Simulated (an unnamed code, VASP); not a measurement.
NiIrO2 (a cell with a defect): VASP beside the unnamed code

INCAR

```
SYSTEM = NiIrO2
ALGO = Normal
EDIFF = 1E-7
ENCUT = 520
GGA = PE
ISIF = 2
ISMEAR = -1
ISPIN = 2
LASPH = .TRUE.
LCHARG = .TRUE.
LDAU = .TRUE.
LDAUJ = 0 0 0
LDAUL = 2 -1 -1
LDAUPRINT = 1
LDAUTYPE = 2
LDAUU = 1.32 0 0
LELF = .TRUE.
LMAXMIX = 4
LORBIT = 11
LREAL = .FALSE.
LVHAR = .TRUE.
LWAVE = .FALSE.
MAGMOM = 0.96 0 0.01 0.04
NBANDS = 28
NELM = 150
PREC = Accurate
SIGMA = 0.1
```

The input KPOINTS:

```
k-points
0
G
  5 5 5
  0 0 0
```

Contents of POSCAR:

```
NiIrO2
1.0
    3.5589930000      0.0240870000      0.0060970000
    0.0240870000      3.5273010000     -0.0315270000
    0.0060970000     -0.0315270000      3.5651980000
Ni Ir O
1 1 2
Direct
    0.5168030000      0.4975010000      0.5177930000
    0.9933620000      0.9890010000      0.0178270000
    0.9925490000      0.4993870000      0.0104570000
    0.0074750000      0.9894920000      0.5176300000
```

Input for the unnamed code:

```yaml
crystal:
  lattice:
    - [3.558993, 0.024087, 0.006097]
    - [0.024087, 3.527301, -0.031527]
    - [0.006097, -0.031527, 3.565198]
  atoms:
    - { symbol: Ni, position: [0.516803, 0.497501, 0.517793] }
    - { symbol: Ir, position: [0.993362, 0.989001, 0.017827] }
    - { symbol: O, position: [0.992549, 0.499387, 0.010457] }
    - { symbol: O, position: [0.007475, 0.989492, 0.51763] }
kpoints:
  mp_grid: { grid: [5, 5, 5], shift: [0.0, 0.0, 0.0] }
magnetization:
  spin_polarized: true
scf:
  occupations: { method: fermi_dirac }
  lower_state_search: "off"
  max_iter: 200
hamiltonian:
  pseudopotentials: { kind: paw }
  xc: pbe
  hubbard:
    projectors: all-electron-ortho-atomic
    sites: [{ species: Ni, l: d, u_eff: 1.32 }]
basis:
  ecutwfc: 420
  fft_grid_basis: typed
output:
  forces: true
  stress: true
  eigenvalues: true
  bader: true
  populations: true
  elf: true
  write_potential: true
  volumetric_format: npy
  dos:
    e_range: [-12, 8]
    de: 0.05
    projected: { site_lists: { Ir: [Ir], Ni: [Ni], O: [O] } }
checkpoint:
  read: saved_state
```

The cell was built by a generator and needn't be a form met in nature.

Alike in both runs: task single point; functional PBE; k mesh 5 × 5 × 5; collinear spin; Hubbard terms Ni d U = 1.32 eV.

```csv
,VASP,unnamed code
version,VASP 6.6.1,unnamed code
potentials or method,"VASP PAW PBE potentials, release 64 (Ni, Ir, O)",PAW plane waves
plane-wave cutoff (eV),520,420
occupations,"fermi-dirac, width 0.1 eV",fermi-dirac
valence electrons in the cell,31,47
```

VASP gave:

| Property | Result |
| --- | --- |
| rms of the force components (eV/Å) | 1.269 |
| net moment per atom (μB) | 0.22 |
| size of the moment on the site where the two differ most (μB) | 0.81 |

Question: Estimate the unnamed code's values.

Answer: rms of the force components (eV/Å): 1.193; net moment per atom (μB): 0.23; size of the moment on the site where the two differ most (μB): 0.87.

Site moments also hang on the region over which each program counts them. The programs project onto different local orbitals, so the same U acts differently. Atom by atom the forces differ by 0.087 eV/Å (rms over components). The two sets of potentials don't hold the same shells in valence. The unnamed code warned: «filled_band_counts_differ_across_k_points».

 The state reached can hang on the start; a lower one may exist. The runs have no spin-orbit coupling, so splittings on Ir are missing.
